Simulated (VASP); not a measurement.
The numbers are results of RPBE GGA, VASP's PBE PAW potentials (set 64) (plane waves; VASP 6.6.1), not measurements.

The input files of a VASP run:

### POSCAR
```
HfS2
1
    1.8406943780    -3.1881759612     0.0000000000
    1.8406943780     3.1881759612     0.0000000000
    0.0000000000     0.0000000000     7.2438075837
Hf S
1 2
Direct
  0.0000000000   0.0000000000   1.0000000000
  0.3333330000   0.6666670000   0.1992816783
  0.6666670000   0.3333330000   0.8007183217
```

KPOINTS:
```
Regular mesh
0
G
  7 7 3
0 0 0
```

### INCAR
```
ALGO = Normal
EDIFF = 1E-7
EDIFFG = -0.01
ENCUT = 520
GGA = RP
IBRION = 2
ISIF = 4
ISMEAR = 0
LASPH = .TRUE.
LCHARG = .FALSE.
LMAXMIX = 6
LREAL = .FALSE.
LWAVE = .FALSE.
NELM = 100
NSW = 30
PREC = Accurate
SIGMA = 0.05
SYSTEM = HfS2
```

POTCAR, in this order: Hf_pv S (PBE.64 set). Program: vasp_std.

Output of the run:

**OSZICAR**
```
       N       E                     dE             d eps       ncg     rms          rms(c)
DAV:   1     0.966967074797E+02    0.96697E+02   -0.11001E+04   632   0.126E+03
DAV:   2    -0.171298264032E+02   -0.11383E+03   -0.11107E+03   783   0.248E+02
DAV:   3    -0.238337445896E+02   -0.67039E+01   -0.66869E+01   859   0.551E+01
DAV:   4    -0.239318124754E+02   -0.98068E-01   -0.98031E-01   804   0.761E+00
DAV:   5    -0.239347372159E+02   -0.29247E-02   -0.29246E-02   889   0.119E+00    0.463E+01
DAV:   6    -0.220848921388E+02    0.18498E+01   -0.60921E+00   719   0.123E+01    0.355E+01
DAV:   7    -0.220733090902E+02    0.11583E-01   -0.19960E+00   844   0.880E+00    0.376E+00
DAV:   8    -0.219986516118E+02    0.74657E-01   -0.40376E-01   705   0.375E+00    0.176E+00
DAV:   9    -0.219963480070E+02    0.23036E-02   -0.26323E-02   845   0.116E+00    0.972E-01
DAV:  10    -0.219962784060E+02    0.69601E-04   -0.34117E-03   796   0.339E-01    0.340E-01
DAV:  11    -0.219962602319E+02    0.18174E-04   -0.60191E-04   824   0.167E-01    0.272E-01
DAV:  12    -0.219962432263E+02    0.17006E-04   -0.60223E-05   837   0.528E-02    0.106E-01
DAV:  13    -0.219962383968E+02    0.48295E-05   -0.14677E-05   824   0.304E-02    0.285E-02
DAV:  14    -0.219962376102E+02    0.78663E-06   -0.13436E-06   859   0.105E-02    0.703E-03
DAV:  15    -0.219962375823E+02    0.27898E-07   -0.21949E-07   655   0.363E-03
   1 F= -.21996238E+02 E0= -.21996238E+02  d E =-.219962E+02
       N       E                     dE             d eps       ncg     rms          rms(c)
DAV:   1    -0.219964063425E+02   -0.16873E-03   -0.62964E-03   649   0.545E-01    0.907E-02
DAV:   2    -0.219963192557E+02    0.87087E-04   -0.30082E-04   761   0.119E-01    0.390E-02
DAV:   3    -0.219963021771E+02    0.17079E-04   -0.44159E-05   801   0.366E-02    0.198E-02
DAV:   4    -0.219962968501E+02    0.53269E-05   -0.73284E-06   849   0.160E-02    0.113E-02
DAV:   5    -0.219962942981E+02    0.25520E-05   -0.44780E-06   775   0.115E-02    0.449E-03
DAV:   6    -0.219962937237E+02    0.57442E-06   -0.58179E-07   859   0.505E-03    0.221E-03
DAV:   7    -0.219962935115E+02    0.21221E-06   -0.16766E-07   734   0.251E-03    0.902E-04
DAV:   8    -0.219962934813E+02    0.30143E-07   -0.37493E-08   496   0.137E-03
   2 F= -.21996293E+02 E0= -.21996293E+02  d E =-.558990E-04
```

OUTCAR:
```
------------------------ aborting loop because EDIFF is reached ----------------------------------------
  FORCE on cell =-STRESS in cart. coord.  units (eV):
  Direction    XX          YY          ZZ          XY          YZ          ZX
  --------------------------------------------------------------------------------------
  Total        0.0073143      0.0073143      0.0522567      0.0000000      0.0000000     -0.0000000
  in kB        0.1378362      0.1378362      0.9847631      0.0000000      0.0000000     -0.0000000
  external PRESSURE =       0.4201451 kB  Pullay stress =       0.0000000 kB
  volume of cell :       85.02
      direct lattice vectors                 reciprocal lattice vectors
     1.839912181 -3.186821157  0.000000000     0.271752101 -0.156896159 -0.000000000
     1.839912181  3.186821157 -0.000000000     0.271752101  0.156896159  0.000000000
    -0.000000000 -0.000000000  7.249967972     0.000000000  0.000000000  0.137931644
  FREE ENERGIE OF THE ION-ELECTRON SYSTEM (eV)
  ---------------------------------------------------
  free  energy   TOTEN  =       -21.9962934813 eV

  energy  without entropy=      -21.9962934813  energy(sigma->0) =      -21.99629348

 reached required accuracy - stopping structural energy minimisation
```
(Selected blocks of OUTCAR.)

File CONTCAR:
```
HfS2
   1.00000000000000
     1.8399121812645991   -3.1868211569183629    0.0000000000000000
     1.8399121812645991    3.1868211569183629   -0.0000000000000000
    -0.0000000000000000   -0.0000000000000000    7.2499679720840682
  Hf              S
     1     2
Direct
     0.0000000000000000    1.0000000000000000    0.0000000000000000
     0.3333330000000032    0.6666669999999968    0.1992527159232508
     0.6666669999999968    0.3333330000000032    0.8007472840767492
```

File OUTCAR:
```
 val. band max:        1.1891677165   @ k =   0.0000   0.0000   0.0000

 cond. band min:       2.6374752220   @ k =   0.0000   0.4286   0.3333


 Fermi energy:         1.4250644163

 k-point     1 :       0.0000    0.0000    0.0000
  band No.  band energies     occupation
      1     -29.5649      2.00000
      2     -29.4549      2.00000
      3     -29.4549      2.00000
      4     -11.4414      2.00000
      5     -10.0855      2.00000
      6      -2.7481      2.00000
      7      -1.3350      2.00000
      8      -1.3350      2.00000
      9       0.6716      2.00000
     10       1.1892      2.00000
     11       1.1892      2.00000
     12       3.3490      0.00000
     13       3.3490      0.00000
     14       4.0245      0.00000
     15       6.4887      0.00000

 k-point     2 :       0.1429   -0.0000    0.0000
  band No.  band energies     occupation
      1     -29.5591      2.00000
      2     -29.4855      2.00000
      3     -29.4618      2.00000
      4     -11.2282      2.00000
      5     -10.1034      2.00000
      6      -2.5131      2.00000
      7      -1.6625      2.00000
      8      -1.2272      2.00000
      9       0.0521      2.00000
     10       0.7547      2.00000
     11       0.9168      2.00000
     12       3.3044      0.00000
     13       3.9221      0.00000
     14       4.3908      0.00000
     15       6.2926      0.00000

 k-point     3 :       0.2857   -0.0000    0.0000
  band No.  band energies     occupation
      1     -29.5547      2.00000
      2     -29.5448      2.00000
      3     -29.4774      2.00000
      4     -10.7187      2.00000
      5     -10.1270      2.00000
      6      -2.3611      2.00000
      7      -1.8478      2.00000
      8      -1.2409      2.00000
      9      -1.0664      2.00000
     10       0.2569      2.00000
     11       0.6732      2.00000
     12       2.9289      0.00000
     13       4.7289      0.00000
     14       5.0068      0.00000
     15       6.6700      0.00000
...
```

Without a dispersion term in the relaxation, distances and binding between the weakly bound layers, chains or molecules are unreliable, and so is what depends on them. Unless said otherwise, spin-orbit coupling is left out, though it shifts the bands of the heavy elements here.

The compound is HfS2 in the 1T layered structure. This run relaxes it. Symmetry was kept, so distortions that lower it aren't found.
